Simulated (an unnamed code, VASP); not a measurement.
# MoS2 (2H-MoS2 bilayer, AA): VASP beside the unnamed code

Aim: how closely do two programs agree when they are given the same cell, functional and k mesh? Of the first pair: The structure shown is the start of the unnamed-code relaxation below; VASP solves that cell, so the two are compared at the walk's first step.

Calculated with the unnamed code; plane waves, with VASP 6.6.1 beside it; r2SCAN with D4.

**1. The structure**

The cell holds 6 atoms: 4 S and 2 Mo. Its edges and angles: a = 3.180 Å, b = 3.180 Å, c = 42.850 Å, α = 90.0°, β = 90.0°, γ = 120.0°. Vacuum lies along c. The height across the vacuum is the one that the program set for its solve, not the one typed.

**2. The unnamed code: relaxation, r2SCAN with D4**

The unnamed code runs on its default PAW (the set named soft_2) files.

The two programs are compared at the cell with which this relaxation starts, whose forces are those of its first step.

File input.yaml:

```yaml
crystal:
  lattice:
    - [3.18, 0.0, 0.0]
    - [-1.59, 2.753960784, 0.0]
    - [0.0, 0.0, 27.525195476]
  atoms:
    - { symbol: S, position: [0.3333333333, 0.6666666667, 0.3269731548] }
    - { symbol: Mo, position: [0.0, 0.0, 0.3862388145] }
    - { symbol: S, position: [0.3333333333, 0.6666666667, 0.4455044742] }
    - { symbol: S, position: [0.3333333333, 0.6666666667, 0.5544955258] }
    - { symbol: Mo, position: [0.0, 0.0, 0.6137611855] }
    - { symbol: S, position: [0.3333333333, 0.6666666667, 0.6730268452] }
  periodic: [true, true, false]
kpoints:
  mp_grid: { grid: [12, 12, 1] }
hamiltonian:
  xc: r2scan
  dispersion: d4
scf:
  occupations: { method: fermi_dirac, width: 0.05 }
  convergence: { dr2_threshold: 1.0e-09 }
relax:
  f_tol: 0.004
  max_steps: 90
  cell: {}
output:
  write_potential: true
  write_density: true
  volumetric_format: npy
```

On the command line:

```console
dft run input.yaml --threads 4 --pin off --max-ram 6144MiB --backend cpu --events-out ev --progress --plain --runs-dir out
```

Numbers of over 12 decimals in the logs are rounded to 6 here.

Output:

```text
Warning: crystal.periodic: the lattice vector that does not repeat stood 0.000° off the slab's normal, 27.525 Å along it as the deck builds it. The run solves the slab on a vector along the normal, 42.850 Å long, with every atom where it was (on the deck's vector they left 18.00 Å outside them, and the widest stretch free of ions among them is 3.00 Å). A fractional position that the run reports is one of the run's ce [...]
Warning: relax.cell: scf.convergence.dr2_threshold = 1e-9 eV is looser than the 1.57383960337e-10 eV advised for a relaxation that steers and ends on the stress (1e-10 eV for each atom of the cell: 6, times the square of relax.cell.stress_2d_tol = 0.05 N/m over 19.5 Å (the atoms' height at the walk's start and 5 Å past either face), 2.561e-2 GPa, over a crystal's default 0.05). What an SCF threshold leaves in a stress goes as its square root, and in the free energy as the threshold itself, and one threshold admits the most on a small cell: [figures from the program's tests cut] Set scf.convergence.dr2_threshold to 1.57383960337e-10 eV or tighter. [rest of the remark cut]
crystal.periodic: the lattice vector that does not repeat stood 0.000° off the slab's normal, 27.525 Å along it as the deck builds it. The run solves the slab on a vector along the normal, 42.850 Å long, with every atom where it was (on the deck's vector they left 18.00 Å outside them, and the widest stretch free of ions among them is 3.00 Å). A fractional position that the run reports is one of the run's cell, which [...]
Engine: dft, aarch64-unknown-linux-gnu
Pseudopotentials: kind: paw
Pseudopotential: S, paw, valence charge 6, recommended cutoff 500 eV (meta_gga), S.paw
Pseudopotential: Mo, paw, valence charge 14, recommended cutoff 500 eV (meta_gga), Mo.paw
Functional definition: r2SCAN
  parameter k0 = 0.174
  parameter k1 = 0.065
  parameter a1 = 4.9479
  exchange = r2scan_x(k0 = k0, k1 = k1, a1 = a1)
  correlation = r2scan_c
Crystal: 6 atoms, lattice volume = 375.266 Å³
[...]
SCF iter   8: F=—  HF=-13564.978163 eV  |F-HF|=—  |Δ(HF+E_count)|=   5.18e-9  Δρ=8.43e-7  dr2=4.42e-9  dr2_τ=1.10e-10  ethr=3.88e-11  ⟨swp⟩=2.9  Hψ=1143  notcnv=0
SCF iter   9: F=-13564.978163 eV  HF=-13564.978163 eV  |F-HF|=5.24e-10  |Δ(HF+E_count)|=   1.28e-9  Δρ=2.04e-7  dr2=3.24e-10  dr2_τ=9.92e-12  ethr=1.92e-12  ⟨swp⟩=10.1  Hψ=5579  notcnv=0
SCF 6 converged in 9 iterations: F = -13564.978163 eV  dr2 = 3.24e-10
relax step   6: F+E_penalty+E_count = -13564.97816349 eV  Δ(F+E_penalty+E_count) = -5.161e-5 eV  max|allowed force component| = 7.685e-4 eV/Å  Δτ_max = 0.0036 Å  P = -0.001 N/m  Ω = 373.722 Å³  energy of the carried Pulay correction = +1.086e-4 eV  fix = [c, alpha, beta]  reactions: c -0.000 N/m  (9 SCF iters, accepted)
Initial wavefunctions: pseudopotential atomic-orbital guess (no wavefunctions were taken with the density)
iter 1 solved again at ethr=6.85e-8 eV; its pass at ethr=3.10e-3 eV (dr2=3.56e-5 eV) is discarded
SCF iter   1: F=—  HF=-13564.977953 eV  |F-HF|=—  |Δ(HF+E_count)|=         —  Δρ=4.23e-6  dr2=8.71e-9  dr2_τ=6.93e-8  ethr=6.85e-8  ⟨swp⟩=7.0  Hψ=8363  notcnv=0
preconditioner: auto → Resta (q_TF=auto, 1.964 Å⁻¹)  ε∞=3.0  [insulator: Δε(μ)=1.502 eV  Ē_g=8.158 eV  σ=0.050 eV  W_gap=1.00  n_scr=26 (ndim 8)  ℏωp=11.5 eV  f_vac=0.683  D(μ)=0.00/eV (n_scr^D=0)  ε∞_Penn≈3.0  vacuum switching on, ρ_ref=4.8e-3 e/Å³]
SCF iter   2: F=—  HF=-13564.978058 eV  |F-HF|=—  |Δ(HF+E_count)|=   1.05e-4  Δρ=2.04e-6  dr2=3.50e-9  dr2_τ=2.16e-9  ethr=1.67e-11  ⟨swp⟩=5.6  Hψ=2355  notcnv=0
SCF iter   3: F=—  HF=-13564.978058 eV  |F-HF|=—  |Δ(HF+E_count)|=   3.23e-9  Δρ=9.69e-7  dr2=2.26e-9  dr2_τ=6.90e-10  ethr=6.73e-12  ⟨swp⟩=3.4  Hψ=1252  notcnv=0
SCF iter   4: F=-13564.978058 eV  HF=-13564.978058 eV  |F-HF|=1.46e-10  |Δ(HF+E_count)|=  7.49e-10  Δρ=2.54e-7  dr2=1.39e-10  dr2_τ=5.95e-11  ethr=1.92e-12  ⟨swp⟩=12.5  Hψ=5660  notcnv=0
SCF 7 converged in 4 iterations: F = -13564.978058 eV  dr2 = 1.39e-10
relax step   7: F+E_penalty+E_count = -13564.97805834 eV  Δ(F+E_penalty+E_count) = +1.052e-4 eV  max|allowed force component| = 7.846e-4 eV/Å  Δτ_max = 0.0000 Å  P = -0.001 N/m  Ω = 373.722 Å³  fix = [c, alpha, beta]  reactions: c -0.000 N/m  stress off target by 1.42e-3 N/m on what of the cell is left free  SCF on the basis re-selected at this cell (its energy is not comparable with the rows above)  (4 SCF iters)
basis re-selected at this cell: Δ(F+E_penalty+E_count) = +1.052e-4 eV, ΔP = -0.001 N/m vs the last step (what re-selecting the basis moved, of the pressure what is left beyond the Pulay correction that the steps carried, after the strain that the cell walked since its last selection, with what the two solves' SCF thresholds leave and, on support functions, any second-order correction that the steps lacked; it is no m [...]
WARN: The output density's exchange-correlation potential varies sharply where the density is thin. Do not read a vacuum level from v_tot or v_xc, or from such a field of the output density. On a cell that repeats whose density bears no net charge and no dipole along the vacuum's axis use v_es (v_loc + v_h of the components); under efield.dipole_correction with no amplitude use v_es + v_field, which holds any externa [...]
SCF converged after 4 iterations
Free energy (F): -13564.978058 eV
Harris-Foulkes:  -13564.978058 eV  (|F-HF|=1.46e-10)
Internal energy: -13564.978058 eV  (E = F + TS)
E sigma→0 (E₀):  -13564.978058 eV
Entropy (-TS):   -0.000000 eV (-0.000 meV/atom)
Fermi energy:    -5.151776 eV
--- Per-component energies (eV) ---
  E_band       = -1195.665013
  E_kinetic    = 1309.390332
  E_local      = -188275.625216  (includes V_loc(G=0)·N_el)
  E_nonlocal   = 396.851062
  E_hartree    = 93261.100853
  E_xc         = -724.999780
  E_vxc        = -892.032306  (∫ρ·V_xc dr)
  E_paw        = -8871.671652  (= ΣΔE_a)
  E_vpaw       = -308.288530  (= ΣTr[D̂ρ^β])
  E_aug_tail   = 0.000017  (compensation charges beyond the density's cutoff)
  E_vtau       = 51.838208  (kinetic-family band-sum trace: ∫τ·v_τ [+ j·A + Jᵃ·Aᵃ] dr)
  E_ewald      = 89341.590534
  E_disp       = -0.732735  (pairwise vdW)
  E_core_change = -0.881474  (= ΣΔE_core)
  E_smearing   = -0.000000  (= −TS)
  E_closure    = -0.000000  (closes the sum)
  Σ components = -13564.978058   (vs F -13564.978058, Δ=0.00e0)
--- Forces (eV/Å), atoms counted from 1 ---
  atom   1  S     -0.00000000     0.00000000     0.00007811
  atom   2  Mo     0.00000000     0.00000000    -0.00078465
  atom   3  S      0.00000000     0.00000000    -0.00021006
  atom   4  S      0.00000000     0.00000000     0.00021006
  atom   5  Mo     0.00000000     0.00000000     0.00078465
  atom   6  S     -0.00000000     0.00000000    -0.00007811
  max |Σ_I F_I| component: 1.94e-16 eV/Å
--- 2D stress c σ (N/m, compression-positive) ---
       -0.001422      -0.000000      -0.000000
        0.000000      -0.001422       0.000000
       -0.000000       0.000000      -0.000000
  P = ½ c Tr σ = -0.0014 N/m
--- Band table (eV; the first three rows and the last of 19) ---
  k-point 0: bands = ["-68.9762", "-68.9761", "-42.3798", "-42.3797", "-42.1581", "-42.1581", "-42.1581", "-42.1581", "-20.9993", "-20.9632", "-19.6033", "-19.5397", "-12.1616", "-11.9414", "-8.9570", "-8.9570", "-8.9540", "-8.9540", "-8.3483", "-7.7980", "-7.7980", "-7.7919", "-7.7919", "-7.7520", "-6.2787", "-5.8861", "-3.1990", "-3.1990", "-3.1760", "-3.1760", "-2.9458", "-2.9458"]
  k-point 1: bands = ["-68.9733", "-68.9733", "-42.3741", "-42.3740", "-42.1864", "-42.1864", "-42.1645", "-42.1645", "-20.8911", "-20.8549", "-19.5599", "-19.4979", "-12.0404", "-11.8202", "-9.1904", "-9.1848", "-8.8454", "-8.8419", "-8.7446", "-8.4475", "-7.9683", "-7.9619", "-7.5619", "-7.2695", "-6.3156", "-5.9713", "-3.3359", "-3.2872", "-3.2389", "-3.1376", "-3.0734", "-3.0402"]
  k-point 2: bands = ["-68.9655", "-68.9655", "-42.3585", "-42.3585", "-42.2629", "-42.2629", "-42.1819", "-42.1819", "-20.5836", "-20.5475", "-19.4371", "-19.3795", "-11.7344", "-11.5213", "-9.7297", "-9.7093", "-9.3639", "-9.1642", "-8.5348", "-8.5296", "-8.3706", "-8.3636", "-7.4885", "-7.1496", "-6.5163", "-6.2981", "-3.7659", "-3.5413", "-3.3658", "-3.3559", "-3.3234", "-3.2326"]
  k-point 18: bands = ["-68.9279", "-68.9279", "-42.4672", "-42.4672", "-42.4187", "-42.4187", "-42.2835", "-42.2835", "-18.7532", "-18.7210", "-18.6756", "-18.6444", "-11.8497", "-11.8286", "-10.9986", "-10.9610", "-10.4276", "-10.3915", "-10.0060", "-9.8025", "-9.2135", "-9.1449", "-8.5761", "-8.2920", "-6.1965", "-6.1707", "-4.3842", "-4.3811", "-2.9727", "-2.7512", "-2.4554", "-2.2588"]
  the weakly bound empty levels are not read free of the cell's end (no_gap_told)
--- Relaxed structure (6 steps of the walk, 6 accepted, 1 SCFs on fresh bases) ---
  F+E_penalty+E_count = -13564.97805834 eV   max|allowed force component| = 7.846e-4 eV/Å   (the final SCF, on the basis selected at the relaxed cell)
  cell:  # Å, volume = 373.7218 Å³
    - [3.173449, 0, 0]
    - [-1.586725, 2.748287, 0]
    - [0, 0, 42.850391]
  atoms:
    - { symbol: S, position: [0.333333, 0.666667, 0.205168] }
    - { symbol: Mo, position: [-5.030284133561467e-17, -2.6590814363962615e-17, 0.241437] }
    - { symbol: S, position: [0.333333, 0.666667, 0.277695] }
    - { symbol: S, position: [0.333333, 0.666667, 0.364661] }
    - { symbol: Mo, position: [-4.838364974074097e-17, -2.2752431174215193e-17, 0.400919] }
    - { symbol: S, position: [0.333333, 0.666667, 0.437187] }
```

It took 3.5 min on 4 threads of Arm Neoverse N1, shared host; peak memory 1.3 GiB.

**3. VASP: single point, r2SCAN with D4, start cell, pair 1**

The same cell, functional, mesh and smearing now go to VASP, with its own data sets.

Lines of VASP's logs that name or quote its potential files are left out.

File INCAR:

```
SYSTEM = MoS2
PREC = Accurate
ENCUT = 440
EDIFF = 1E-06
NELM = 300
ISMEAR = -1
SIGMA = 0.05
LREAL = .FALSE.
ALGO = Normal
METAGGA = R2SCAN
IVDW = 13
VDW_S6 = 1
VDW_S8 = 0.6018749
VDW_A1 = 0.51559235
VDW_A2 = 5.77342911
LASPH = .TRUE.
NBANDS = 32
LORBIT = 11
LWAVE = .FALSE.
LCHARG = .FALSE.
ISIF = 2
LDIPOL = .TRUE.
IDIPOL = 3
DIPOL = 0.5 0.5 0.321
LVHAR = .TRUE.
GGA_COMPAT = .FALSE.
EFERMI = MIDGAP
NELMDL = -8
LMIXTAU = .TRUE.
KPAR = 2
AMIX = 0.1
BMIX = 1E-04
```

File POSCAR:

```
MoS2
1.0
    3.1800000000      0.0000000000      0.0000000000
   -1.5900000000      2.7539610000      0.0000000000
    0.0000000000      0.0000000000     42.8503910000
S Mo
4 2
Direct
    0.3333333333      0.6666666667      0.2100330893
    0.3333333333      0.6666666667      0.2861723712
    0.3333333333      0.6666666667      0.3561834010
    0.3333333333      0.6666666667      0.4323226596
    0.0000000000      0.0000000000      0.2481027303
    0.0000000000      0.0000000000      0.3942530419
```

File KPOINTS:

```
Automatic mesh
0
Gamma
12 12 1
0 0 0
```

The projector-augmented-wave data sets are S and Mo_sv (PBE family, release 64).

On the command line:

```console
mpirun -np 2 vasp_std
```

Output:

```text
[banner, memory and clock lines left out]
running    2 mpi-ranks, on    1 nodes
 distrk:  each k-point on    1 cores,    2 groups
 distr:  one band on    1 cores,    1 groups

 POSCAR found type information on POSCAR S Mo
 POSCAR found :  2 types and       6 ions
|                                                                             |
|               ----> ADVICE to this user running VASP <----                  |
|                                                                             |
|     You enforced a specific xc type in the INCAR file but a different       |
|     [... a line on the potential file left out ...]
|     I HOPE YOU KNOW WHAT YOU ARE DOING!                                     |
|                                                                             |

 LDA part: xc-table for (None), standard interpolation
 POSCAR, INCAR and KPOINTS ok, starting setup
 FFT: planning ... GRIDC
 FFT: planning ... GRID_SOFT
 FFT: planning ... GRID
 WAVECAR not read
 entering main loop
       N       E                     dE             d eps       ncg     rms          rms(c)
DAV:   1     0.358973246925E+03    0.35897E+03   -0.24533E+04  1576   0.114E+03
DAV:   2    -0.727320163943E+02   -0.43171E+03   -0.42482E+03  1656   0.291E+02
DAV:   3    -0.108299412108E+03   -0.35567E+02   -0.35320E+02  1512   0.802E+01
DAV:   4    -0.109153355984E+03   -0.85394E+00   -0.85027E+00  1584   0.131E+01
DAV:   5    -0.109176727105E+03   -0.23371E-01   -0.23353E-01  1536   0.209E+00
DAV:   6    -0.109177712199E+03   -0.98509E-03   -0.98421E-03  1624   0.410E-01
DAV:   7    -0.109177762061E+03   -0.49862E-04   -0.49854E-04  1568   0.776E-02
DAV:   8    -0.109177763041E+03   -0.97962E-06   -0.97950E-06  1312   0.986E-03    0.342E+01
DAV:   9    -0.953919519663E+02    0.13786E+02   -0.32355E+00  1448   0.127E+01    0.251E+01
DAV:  10    -0.896815181768E+02    0.57104E+01   -0.73881E+00  1448   0.181E+01    0.130E+01
DAV:  11    -0.888793088688E+02    0.80221E+00   -0.26568E+00  1384   0.841E+00    0.446E+00
DAV:  12    -0.894529828092E+02   -0.57367E+00   -0.39393E-01  1488   0.334E+00    0.389E+00
DAV:  13    -0.896798650426E+02   -0.22688E+00   -0.12450E-01  1416   0.212E+00    0.214E+00
DAV:  14    -0.895380785945E+02    0.14179E+00   -0.38935E-01  1376   0.352E+00    0.150E+00
[...]
DAV:  20    -0.895809433679E+02   -0.22334E-04   -0.12776E-04  1600   0.632E-02    0.129E-01
DAV:  21    -0.895809380164E+02    0.53514E-05   -0.25427E-05  1400   0.398E-02    0.954E-02
DAV:  22    -0.895809718456E+02   -0.33829E-04   -0.30753E-05  1336   0.356E-02    0.602E-02
DAV:  23    -0.895809805549E+02   -0.87094E-05   -0.74714E-06  1208   0.199E-02    0.161E-02
DAV:  24    -0.895809853849E+02   -0.48300E-05   -0.31502E-06  1080   0.157E-02    0.908E-03
DAV:  25    -0.895809841355E+02    0.12494E-05   -0.17454E-06   904   0.107E-02    0.700E-03
DAV:  26    -0.895809852905E+02   -0.11550E-05   -0.19210E-06   920   0.110E-02    0.348E-03
DAV:  27    -0.895809851147E+02    0.17582E-06   -0.16812E-07   784   0.309E-03
   1 F= -.90341300E+02 E0= -.90341300E+02  d E =-.479108E-06
```

[end of part 1 of 2]

[Lines on the potential files, build, host, timing and source positions are cut from VASP's logs without a mark.]

[Logs are printed without paths, hosts, clocks, repeated set-up lines and the standing remarks that a program may print on its own settings, such as how far it seeks lower states.]

[Hosts, paths, dates, database ids (printed as entryN), source tags and the programs' standing remarks are cut or masked in the printed files.]

[VASP runs that did not converge can be left out without a line of their own.]
